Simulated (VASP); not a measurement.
# The easy axis of free-standing square Ni monolayer, spacing 2.778 A, part 2 of 2

Aim: the energy of free-standing square Ni monolayer, spacing 2.778 A with the moments along several directions.

VASP 6.6.1, plane waves and PAW; the level of theory is named at each step.

Still holding for the runs below: The cell holds one magnetic atom, so no antiferromagnetic order fits into it.

So far: The starting structure; Collinear ground state; Spin-orbit coupling, axis 0×0×1.

### Step 3. Spin-orbit coupling, axis 0×0×1 (continued)

Level of this step: PBE, spin-orbit coupling, spin-polarised from a ferromagnetic start (one magnetic atom a cell); plane waves and PAW (Ni) (VASP).

From OUTCAR (step 3):

```text
 Found    144 irreducible k-points:

   k-points           NKPTS =    144   k-points in BZ     NKDIM =    144   number of bands    NBANDS=     22

   NELECT =      10.0000    total number of electrons

 E-fermi :  -3.3988

 k-point     1 :       0.0000    0.0000    0.0000
  band No.  band energies     occupation
    ...
      5      -4.6114      1.00000
      6      -4.6110      1.00000
      7      -4.4843      1.00000
      8      -4.3080      1.00000
      9      -4.0915      1.00000
     10      -3.2624     -0.03299
     11      -3.1844     -0.00489
     12      -3.1711     -0.00295
     13      -1.7393     -0.00000
     14      -1.7162     -0.00000
    ...

 k-point     2 :       0.0833    0.0000    0.0000
  band No.  band energies     occupation
    ...
      5      -4.6511      1.00000
      6      -4.5908      1.00000
      7      -4.5060      1.00000
      8      -4.3368      1.00000
      9      -4.0710      1.00000
     10      -3.3425      0.09730
     11      -3.2172     -0.01380
     12      -3.1972     -0.00758
     13      -1.5375     -0.00000
     14      -1.5266     -0.00000
    ...

 POSITION                                       TOTAL-FORCE (eV/Angst)
 -----------------------------------------------------------------------------------
      0.00000      0.00000      7.00000         0.000000      0.000000     -0.000001
 -----------------------------------------------------------------------------------
    total drift:                                0.000000      0.000000     -0.000001

  FREE ENERGIE OF THE ION-ELECTRON SYSTEM (eV)
  ---------------------------------------------------
  free  energy   TOTEN  =        -3.0940233056 eV

  energy  without entropy=       -3.0932797764  energy(sigma->0) =       -3.09377546

 orbital moment (x)

 # of ion     p       d       tot
 ----------------------------------------
  1        -0.000   0.000   0.000
 ----------------------------------------
           -0.000   0.000   0.000

 orbital moment (y)

 # of ion     p       d       tot
 ----------------------------------------
  1        -0.000  -0.000  -0.000
 ----------------------------------------
           -0.000  -0.000  -0.000

 orbital moment (z)

 # of ion     p       d       tot
 ----------------------------------------
  1         0.001   0.168   0.169
 ----------------------------------------
            0.001   0.168   0.169

 Spin-Orbit-Coupling matrix elements
 Ion:    1  E_soc:     -0.0255277

 total charge
# of ion       s       p       d       tot
------------------------------------------
    1        0.398   0.099   8.266   8.764

 magnetization (x)
# of ion       s       p       d       tot
------------------------------------------
    1       -0.000   0.000   0.000   0.000

 magnetization (y)
# of ion       s       p       d       tot
------------------------------------------
    1        0.000   0.000   0.000   0.000

 magnetization (z)
# of ion       s       p       d       tot
------------------------------------------
    1       -0.001  -0.007   0.995   0.987

[... 4 parts as in an earlier step ...]

[... 6 further parts left out ...]
```

This step gave:

- electronic cycles: 8
- free energy (TOTEN): -3.094 eV
- energy at zero smearing: -3.094 eV
- Fermi energy: -3.399 eV
- moment of the cell, from the last line of the log: 0, 0, 0.9580 μB

Orbital moment by atom:

| atom | x (μB) | y (μB) | z (μB) | size |
| --- | --- | --- | --- | --- |
| Ni1 | 0.000 | 0.000 | 0.169 | 0.169 |

On-site spin-orbit energy by atom:

| atom | on-site spin-orbit energy (eV) |
| --- | --- |
| Ni1 | -0.0255 |

Spin moments are printed in the frame of SAXIS, so no table in Cartesian axes is made from them.

Energy at zero smearing: -3.09378 eV.

### Step 4. Spin-orbit coupling, axis 1×0×0

INCAR

```
SYSTEM = Ni
PREC = Normal
ENCUT = 350
EDIFF = 1E-08
NELM = 150
ISMEAR = 1
SIGMA = 0.1
LREAL = .FALSE.
ALGO = Normal
GGA = PE
LNONCOLLINEAR = .TRUE.
MAGMOM = 0 0 0.995
NBANDS = 22
GGA_COMPAT = .FALSE.
LASPH = .TRUE.
LSORBIT = .TRUE.
LORBMOM = .TRUE.
ISYM = -1
LMAXMIX = 4
LORBIT = 11
LWAVE = .FALSE.
LCHARG = .FALSE.
KPAR = 4
AMIX = 0.2
BMIX = 1E-04
AMIX_MAG = 0.8
BMIX_MAG = 1E-04
SAXIS = 1 0 0
ICHARG = 11
ISIF = 0
```

POSCAR

```
Ni
1.0
    2.7780000000      0.0000000000      0.0000000000
    0.0000000000      2.7780000000      0.0000000000
    0.0000000000      0.0000000000     14.0000000000
Ni
1
Direct
    0.0000000000      0.0000000000      0.5000000000
```

KPOINTS

```
Automatic mesh
0
Gamma
12 12 1
0 0 0
```

PAW data sets: Ni (PBE family, release 64).

The WAVECAR or CHGCAR of an earlier step is read.

Run with:

```bash
> mpirun -np 4 vasp_ncl
```

The log of the run:

```text
[... set-up lines as in an earlier step ...]
 entering main loop
       N       E                     dE             d eps       ncg     rms          rms(c)
DAV:   1     0.407406695935E+02    0.40741E+02   -0.28650E+03  6360   0.515E+02
DAV:   2    -0.158652400435E+01   -0.42327E+02   -0.39919E+02  7122   0.156E+02
DAV:   3    -0.308032643891E+01   -0.14938E+01   -0.14831E+01  7436   0.353E+01
DAV:   4    -0.309500423542E+01   -0.14678E-01   -0.14674E-01  8154   0.385E+00
DAV:   5    -0.309517996119E+01   -0.17573E-03   -0.17572E-03  7410   0.293E-01
DAV:   6    -0.309519022859E+01   -0.10267E-04   -0.10268E-04  9014   0.570E-02
DAV:   7    -0.309519031080E+01   -0.82211E-07   -0.82001E-07  7682   0.535E-03
DAV:   8    -0.309519031333E+01   -0.25325E-08   -0.25204E-08  7130   0.699E-04
   1 F= -.30951903E+01 E0= -.30950811E+01  d E =-.327671E-03  mag=     0.0000     0.0000     0.9580
```

Wall time 31 s (4 MPI ranks of AMD EPYC 7R43, shared host); peak memory 1.3 GiB; 2 min of CPU time.

OUTCAR, selected parts (step 4):

```text
 Found    144 irreducible k-points:

   NELECT =      10.0000    total number of electrons

 E-fermi :  -3.4002

 k-point     1 :       0.0000    0.0000    0.0000
  band No.  band energies     occupation
    ...
      5      -4.6583      1.00000
      6      -4.5542      1.00000
      7      -4.4905      1.00000
      8      -4.2930      1.00000
      9      -4.1052      1.00000
     10      -3.2523     -0.02858
     11      -3.2130     -0.01182
     12      -3.1524     -0.00128
     13      -1.7393     -0.00000
     14      -1.7162     -0.00000
    ...

 k-point     2 :       0.0833    0.0000    0.0000
  band No.  band energies     occupation
    ...
      5      -4.6431      1.00000
      6      -4.6178      1.00000
      7      -4.4812      1.00000
      8      -4.3207      1.00000
      9      -4.0854      1.00000
     10      -3.3452      0.10401
     11      -3.2085     -0.01035
     12      -3.2030     -0.00875
     13      -1.5375     -0.00000
     14      -1.5266     -0.00000
    ...

  FREE ENERGIE OF THE ION-ELECTRON SYSTEM (eV)
  ---------------------------------------------------
  free  energy   TOTEN  =        -3.0951903133 eV

  energy  without entropy=       -3.0948626425  energy(sigma->0) =       -3.09508109

 orbital moment (x)

 # of ion     p       d       tot
 ----------------------------------------
  1        -0.000   0.246   0.246
 ----------------------------------------
           -0.000   0.246   0.246

 orbital moment (y)

 # of ion     p       d       tot
 ----------------------------------------
  1         0.000  -0.000  -0.000
 ----------------------------------------
            0.000  -0.000  -0.000

 orbital moment (z)

 # of ion     p       d       tot
 ----------------------------------------
  1         0.000   0.000   0.000
 ----------------------------------------
            0.000   0.000   0.000

 Spin-Orbit-Coupling matrix elements
 Ion:    1  E_soc:     -0.0278404

 total charge
# of ion       s       p       d       tot
------------------------------------------
    1        0.398   0.100   8.267   8.764

 magnetization (x)
# of ion       s       p       d       tot
------------------------------------------
    1        0.000  -0.000   0.000   0.000

 magnetization (z)
# of ion       s       p       d       tot
------------------------------------------
    1       -0.000  -0.007   0.997   0.989

[... 9 parts as in an earlier step ...]

[... 4 further parts left out ...]
```

Numbers from this step:

- free energy (TOTEN): -3.095 eV
- energy at zero smearing: -3.095 eV
- Fermi energy: -3.400 eV

Orbital moment by atom:

| atom | x (μB) | y (μB) | z (μB) | size |
| --- | --- | --- | --- | --- |
| Ni1 | 0.246 | 0.000 | 0.000 | 0.246 |

On-site spin-orbit energy by atom:

| atom | on-site spin-orbit energy (eV) |
| --- | --- |
| Ni1 | -0.0278 |

Spin moments are printed in the frame of SAXIS, so no table in Cartesian axes is made from them.

Energy at zero smearing: -3.09508 eV.

### Step 5. Summary

This step: magnetic anisotropy, PBE with spin-orbit coupling; plane waves and PAW (VASP 6.6.1).

No new run; the numbers come from the runs before.

Numbers from this step:

```yaml
anisotropy_energy: 1.306 meV/magnetic atom
```

Anisotropy, by row:

| axis (Cartesian) | energy above the easiest (meV/magnetic atom) | orbital moment of the cell (μB) | sum of on-site spin-orbit energies (eV) |
| --- | --- | --- | --- |
| 0 0 1 | 1.306 | 0.169 | -0.02553 |
| 1 0 0 | 0 | 0.246 | -0.02784 |

### Step 6. Outcome

| Quantity | Value |
| --- | --- |
| anisotropy energy | 1.31 meV/magnetic atom |

What this shows: The directions run span 1.306 meV a magnetic atom. The easiest of the directions run is (1 0 0). In a metal this k mesh leaves noise of 0.1 meV or more, so only larger differences count. Spin moments are printed in the frame of SAXIS, whose z axis is the direction run. The density was held from the collinear run (force theorem), which is less safe where spin-orbit coupling is strong.

[Lines on the potential files, build, host, timing and source positions are cut from VASP's logs without a mark.]

[Logs are printed without paths, hosts, clocks, repeated set-up lines and the standing remarks that a program may print on its own settings, such as how far it seeks lower states.]

[Hosts, paths, dates, database ids (printed as entryN), source tags and the programs' standing remarks are cut or masked in the printed files.]

[Runs that stopped without an error message from VASP are left out.]

[In band tables of VASP the shares of atoms and orbitals are scaled to a sum of 1 inside the atoms' spheres.]
